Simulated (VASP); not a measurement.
# BaGa2H2 in VASP: a series of runs

The runs below take BaGa2H2 through single point, with PBE.

Program: VASP 6.6.1. These are calculated values, not measurements. Logs are shortened: lines on timing, memory, paths and dates and some standing lists are left out, and cuts for length are marked.

## Step 1: Starting point

The cell holds a slab with vacuum, 10 atoms: a = 4.615 Å, b = 4.878 Å, c = 16.466 Å, α = 90.00°, β = 90.00°, γ = 91.14°.

The cell was built by a generator and needn't be a form met in nature.

## Step 2: Single point, PBE

INCAR reads:

```
SYSTEM = BaGa2H2
  ALGO = Normal
  EDIFF = 1E-7
  ENCUT = 520
  GGA = PE
  ISIF = 2
  ISMEAR = -1
  LASPH = .TRUE.
  LCHARG = .FALSE.
  LREAL = .FALSE.
  LWAVE = .FALSE.
  NBANDS = 49
  NELM = 80
  PREC = Accurate
  SIGMA = 0.05
```

KPOINTS reads:

```
k-points
0
G
  3 3 1
  0 0 0
```

POSCAR reads:

```
BaGa2H2
1.0
   -4.6154720000      0.0000000000      0.0000000000
    0.0973690000      4.8766660000      0.0000000000
    0.0000000000      0.0000000000    -16.4658300000
H Ba Ga
4 2 4
Direct
    0.6028837083      0.9070430495      0.9685493534
    0.0945484605      0.8471769442      0.7302384392
    0.0910658041      0.1339509411      0.8841644788
    0.5917639980      0.0194534545      0.6534442539
    0.5940789627      0.9487703279      0.8161131871
    0.0861772869      0.9224995109      0.5790390160
    0.5837153888      0.5537186676      0.9610093752
    0.0639632563      0.5103535899      0.7175608518
    0.0737704746      0.4665300023      0.8811280695
    0.5809000259      0.4175744248      0.6493928335
```

Potentials or basis: VASP PAW PBE potentials, release 64 (H, Ba_sv, Ga_d).

Run with:

```console
> cat potpaw_PBE.64/H/POTCAR potpaw_PBE.64/Ba_sv/POTCAR potpaw_PBE.64/Ga_d/POTCAR > POTCAR
> mpirun -np 1 vasp_std > vasp.out
```

OUTCAR:

```text
SYSTEM = BaGa2H2
   EDIFF = 1E-7
   ENCUT = 520
   GGA = PE
   ISIF = 2
   ISMEAR = -1
   LASPH = .TRUE.
   LREAL = .FALSE.
   NELM = 80
   PREC = Accurate

 ion  position               nearest neighbor table
   1  0.603  0.907  0.969-   7 1.73   5 2.52
   2  0.095  0.847  0.730-   8 1.66   6 2.52   5 2.74   5 2.76
   3  0.091  0.134  0.884-   9 1.63   5 2.69   5 2.75
   4  0.592  0.019  0.653-   6 2.64   6 2.67   5 2.70
   5  0.594  0.949  0.816-   1 2.52   3 2.69   4 2.70   2 2.74   3 2.75   2 2.76   7 3.07   9 3.43
                             8 3.48   9 3.49   9 3.50  10 3.57   8 3.60   9 3.68  10 3.77   7 3.80
   6  0.086  0.922  0.579-   2 2.52   4 2.64   4 2.67   8 3.04  10 3.49  10 3.55  10 3.58  10 3.58
                             8 3.67   5 4.52   5 4.55
   7  0.584  0.554  0.961-   1 1.73   9 2.66   9 2.72   5 3.07   5 3.80
   8  0.064  0.510  0.718-   2 1.66  10 2.53  10 2.68   9 2.70   6 3.04   5 3.48   5 3.60   6 3.67
                             5 3.82
   9  0.074  0.467  0.881-   3 1.63   7 2.66   8 2.70   7 2.72   5 3.43   5 3.49   5 3.50   5 3.68

  10  0.581  0.418  0.649-   8 2.53   8 2.68   6 3.49   6 3.55   5 3.57   6 3.58   6 3.58   5 3.77

  LATTYP: Found a simple monoclinic cell.
 ALAT       =     4.6154720000
 B/A-ratio  =     3.5675289548
 C/A-ratio  =     1.0568015476
 COS(beta)  =    -0.0199623262

  Lattice vectors:

 A1 = (  -4.6154720000,   0.0000000000,   0.0000000000)
 A2 = (   0.0000000000,   0.0000000000,  16.4658300000)
 A3 = (   0.0973690000,   4.8766660000,   0.0000000000)

Analysis of symmetry for initial positions (statically):
=====================================================================
 Subroutine PRICEL returns:
 Original cell was already a primitive cell.

 Routine SETGRP: Setting up the symmetry group for a
 simple monoclinic supercell.

 Subroutine GETGRP returns: Found  1 space group operations
 (whereof  1 operations were pure point group operations)
 out of a pool of  4 trial point group operations.

The static configuration has the point symmetry C_1 .

Analysis of symmetry for dynamics (positions and initial velocities):
=====================================================================
 Subroutine PRICEL returns:
 Original cell was already a primitive cell.

 Routine SETGRP: Setting up the symmetry group for a
 simple monoclinic supercell.

 Subroutine GETGRP returns: Found  1 space group operations
 (whereof  1 operations were pure point group operations)
 out of a pool of  4 trial point group operations.

The dynamic configuration has the point symmetry C_1 .

 Subroutine INISYM returns: Found  1 space group operations
 (whereof  1 operations are pure point group operations),
 and found     1 'primitive' translations

----------------------------------------------------------------------------------------

                                     Primitive cell

  volume of cell :     370.6148

  direct lattice vectors                    reciprocal lattice vectors
    -4.615472000  0.000000000  0.000000000    -0.216662565  0.004325951  0.000000000
     0.097369000  4.876666000  0.000000000     0.000000000  0.205058128  0.000000000
     0.000000000  0.000000000-16.465830000     0.000000000  0.000000000 -0.060731831

  length of vectors
     4.615472000  4.877637953 16.465830000     0.216705747  0.205058128  0.060731831

  position of ions in fractional coordinates (direct lattice)
     0.602883708  0.907043049  0.968549353
     0.094548461  0.847176944  0.730238439
     0.091065804  0.133950941  0.884164479
     0.591763998  0.019453455  0.653444254
     0.594078963  0.948770328  0.816113187
     0.086177287  0.922499511  0.579039016
     0.583715389  0.553718668  0.961009375
     0.063963256  0.510353590  0.717560852
     0.073770475  0.466530002  0.881128070
     0.580900026  0.417574425  0.649392834

  ion indices of the primitive-cell ions
   primitive index   ion index
                 1           1
                 2           2
                 3           3
                 4           4
                 5           5
                 6           6
                 7           7
                 8           8
                 9           9
                10          10

----------------------------------------------------------------------------------------

 KPOINTS: k-points

Automatic generation of k-mesh.
 Grid dimensions read from file:
 generate k-points for:    3    3    1

 Generating k-lattice:

  Cartesian coordinates                     Fractional coordinates (reciprocal lattice)
    -0.072220855  0.001441984  0.000000000     0.333333333  0.000000000  0.000000000
     0.000000000  0.068352709  0.000000000     0.000000000  0.333333333  0.000000000
     0.000000000  0.000000000 -0.060731831     0.000000000  0.000000000  1.000000000

  Length of vectors
     0.072235249  0.068352709  0.060731831

  Shift w.r.t. Gamma in fractional coordinates (k-lattice)
     0.000000000  0.000000000  0.000000000

 Subroutine IBZKPT returns following result:
 ===========================================

 Found      5 irreducible k-points:

 Following reciprocal coordinates:
            Coordinates               Weight
  0.000000  0.000000  0.000000      1.000000
  0.333333 -0.000000  0.000000      2.000000
  0.000000  0.333333  0.000000      2.000000
  0.333333  0.333333  0.000000      2.000000
 -0.333333  0.333333  0.000000      2.000000
   k-points           NKPTS =      5   k-points in BZ     NKDIM =      5   number of bands    NBANDS=     49
   number of dos      NEDOS =    301   number of ions     NIONS =     10
   total plane-waves  NPLWV = 163296
   dimension x,y,z NGX =    36 NGY =   36 NGZ =  126
   dimension x,y,z NGXF=    72 NGYF=   72 NGZF=  252
   ions per type =               4   2   4
   NGX,Y,Z   is equivalent  to a cutoff of  12.97, 12.27, 12.72 a.u.
   NGXF,Y,Z  is equivalent  to a cutoff of  25.93, 24.54, 25.44 a.u.
 SYSTEM =  BaGa2H2
   PREC   = accura    normal or accurate (medium, high low for compatibility)
   ISTART =      0    job   : 0-new  1-cont  2-samecut
   ICHARG =      2    charge: 1-file 2-atom 10-const
   ISPIN  =      1    spin polarized calculation?
   LNONCOLLINEAR =      F non collinear calculations
   LSORBIT =      F    spin-orbit coupling
   LASPH  =      T    aspherical Exc in radial PAW
   ENCUT  =  520.0 eV  38.22 Ry    6.18 a.u.   8.58  9.07 30.62*2*pi/ulx,y,z
   NELM   =     80;   NELMIN=  2; NELMDL= -5     # of ELM steps
   EDIFF  = 0.1E-06   stopping-criterion for ELM
   LREAL  =      F    real-space projection
   EDIFFG = 0.1E-05   stopping-criterion for IOM
   NSW    =      0    number of steps for IOM
   IBRION =     -1    ionic relax: 0-MD 1-quasi-New 2-CG
   NFREE  =      0    steps in history (QN), initial steepest desc. (CG)
   ISIF   =      2    stress and relaxation
   ISYM   =      2    0-nonsym 1-usesym 2-fastsym
   POTIM  = 0.5000    time-step for ionic-motion
   TEBEG  =    0.0;   TEEND  =   0.0 temperature during run
   PSTRESS=    0.0 pullay stress
   NELECT =      76.0000    total number of electrons
   NUPDOWN=      -1.0000    fix difference up-down
   EMIN   =  10.00;   EMAX   =-10.00  energy-range for DOS
   EFERMI =   0.00;   METHOD = LEGACY
   ISMEAR =    -1;   SIGMA  =   0.05  broadening in eV -4-tet -1-fermi 0-gaus
   EFERMI_NEDOS =   21; number of points for ismear=-14 and -15
   IALGO  =     38    algorithm
   IMIX   =      4    mixing-type and parameters
     AMIX     =   0.40;   BMIX     =  1.00
     AMIX_MAG =   1.60;   BMIX_MAG =  1.00
  volume/ion in A,a.u.               =      37.06       250.10
  Fermi-wavevector in a.u.,A,eV,Ry     =   0.965395  1.824332 12.680464  0.931988
  Thomas-Fermi vector in A             =   2.095108
   LORBIT       =      0    0 simple, 1 ext, 2 COOP (PROOUT), +10 PAW based schemes
   GGA     = PE    functional components
[... 5 lines left out ...]
 non-spin polarized calculation
  energy-cutoff  :      520.00
  volume of cell :      370.61
 maximum number of plane-waves:      9997
 NGX is ok and might be reduce to    36
   NGX = 17   NGY = 19   NGZ = 61

 number of electron      76.0000001 magnetization

 Free energy of the ion-electron system (eV)
  ---------------------------------------------------
  ext. energy  EPLUGINS =         0.00000000
  ---------------------------------------------------
  free energy    TOTEN  =       -29.77042481 eV

  energy without entropy =      -29.74732344  energy(sigma->0) =      -29.75887412

 E-fermi :   0.1929     XC(G=0):  -5.6062

 val. band max:        0.0981002248   @ k =   0.0000   0.0000   0.0000
 cond. band min:       0.2090261491   @ k =   0.0000   0.0000   0.0000
 fundamental gap:      0.1109259244
 Fermi energy:         0.1929329858

 k-point     1 :       0.0000    0.0000    0.0000
  band No.  band energies     occupation
      1     -28.5119      2.00000
      2     -27.5164      2.00000
      3     -14.7155      2.00000
      4     -14.6824      2.00000
      5     -14.6588      2.00000
      6     -14.6521      2.00000
[... 41 lines left out ...]
     48       3.5408      0.00000
     49       3.7623      0.00000

 k-point     2 :       0.3333   -0.0000    0.0000
  band No.  band energies     occupation
      1     -28.5040      2.00000
      2     -27.5073      2.00000
      3     -14.7186      2.00000
      4     -14.6803      2.00000
      5     -14.6694      2.00000
      6     -14.6494      2.00000
[... 41 lines left out ...]
     48       3.8634      0.00000
     49       3.8937      0.00000

 k-point     3 :       0.0000    0.3333    0.0000
  band No.  band energies     occupation
      1     -28.5082      2.00000
      2     -27.5120      2.00000
      3     -14.7151      2.00000
      4     -14.6677      2.00000
      5     -14.6590      2.00000
      6     -14.6512      2.00000
[... 41 lines left out ...]
     48       3.6695      0.00000
     49       4.1079      0.00000

 k-point     4 :       0.3333    0.3333    0.0000
  band No.  band energies     occupation
      1     -28.5005      2.00000
      2     -27.5032      2.00000
      3     -14.7198      2.00000
      4     -14.6729      2.00000
      5     -14.6685      2.00000
      6     -14.6478      2.00000
[... 41 lines left out ...]
     48       4.1945      0.00000
     49       4.4385      0.00000

 k-point     5 :      -0.3333    0.3333    0.0000
  band No.  band energies     occupation
      1     -28.5005      2.00000
      2     -27.5033      2.00000
      3     -14.7200      2.00000
      4     -14.6754      2.00000
      5     -14.6690      2.00000
      6     -14.6466      2.00000
[... 41 lines left out ...]
     48       4.2634      0.00000
     49       4.4627      0.00000

------------------------ aborting loop because EDIFF is reached ----------------------------------------

  FORCE on cell =-STRESS in cart. coord.  units (eV):
  Direction    XX          YY          ZZ          XY          YZ          ZX
  --------------------------------------------------------------------------------------
  -------------------------------------------------------------------------------------
  Total       -1.1634716      0.0420740      1.9606652     -0.5088335      3.4641271      0.1599654
  in kB       -5.0297178      0.1818869      8.4760060     -2.1997001     14.9755106      0.6915346
  external PRESSURE =       1.2093917 kB  Pullay stress =       0.0000000 kB

 VOLUME and BASIS-vectors are now :
 -----------------------------------------------------------------------------
  energy-cutoff  :      520.00
  volume of cell :      370.61
      direct lattice vectors                 reciprocal lattice vectors
    -4.615472000  0.000000000  0.000000000    -0.216662565  0.004325951  0.000000000
     0.097369000  4.876666000  0.000000000     0.000000000  0.205058128  0.000000000
     0.000000000  0.000000000-16.465830000     0.000000000  0.000000000 -0.060731831

 POSITION                                       TOTAL-FORCE (eV/Angst)
 -----------------------------------------------------------------------------------
     -2.69428      4.42335    -15.94797         0.001488     -0.542807     -0.421617
     -0.35390      4.13140    -12.02398         0.042648      0.212940      0.247697
     -0.40727      0.65323    -14.55850         0.031132     -0.381849      0.035565
     -2.72938      0.09487    -10.75950         0.077517      0.765769      0.120393
     -2.64957      4.62684    -13.43798         0.168157      0.636851      0.062339
     -0.30793      4.49872     -9.53436        -0.020208      0.555856      0.353330
     -2.64021      2.70030    -15.82382         0.150710      0.252530      0.675371
     -0.24553      2.48882    -11.81524        -0.486351     -0.995701     -1.205472
     -0.29506      2.27511    -14.50851        -0.278395     -0.195774     -0.579781
     -2.64047      2.03637    -10.69279         0.313302     -0.307816      0.712174
 -----------------------------------------------------------------------------------
    total drift:                               -0.000359      0.003382     -0.000178

  FREE ENERGIE OF THE ION-ELECTRON SYSTEM (eV)
  ---------------------------------------------------
  free  energy   TOTEN  =       -29.7704248073 eV

  energy  without entropy=      -29.7473234416  energy(sigma->0) =      -29.75887412
```

Run time: 2.8 min. Hardware: 1 thread of Intel Xeon 6975P-C (Granite Rapids), shared host; peak memory 0.41 GiB.

Results:

```
Free energy            : -29.7704 eV
Largest force          : 1.637 eV/Å
Band gap on the k mesh : 0.11 eV, direct
```

Forces on the atoms (eV/Å):
```
H    0.001 -0.543 -0.422
H    0.043  0.213  0.248
H    0.031 -0.382  0.036
H    0.078  0.766  0.120
Ba   0.168  0.637  0.062
Ba  -0.020  0.556  0.353
Ga   0.151  0.253  0.675
Ga  -0.486 -0.996 -1.205
Ga  -0.278 -0.196 -0.580
Ga   0.313 -0.308  0.712
```

Caveat: the k mesh is coarse (spacing up to 0.45 Å⁻¹), so the values aren't converged; spin-orbit coupling is left out, which moves the levels of the heavy elements. A hybrid or GW would open this gap; PBE tends to underestimate it.

[end of part 1 of 2]
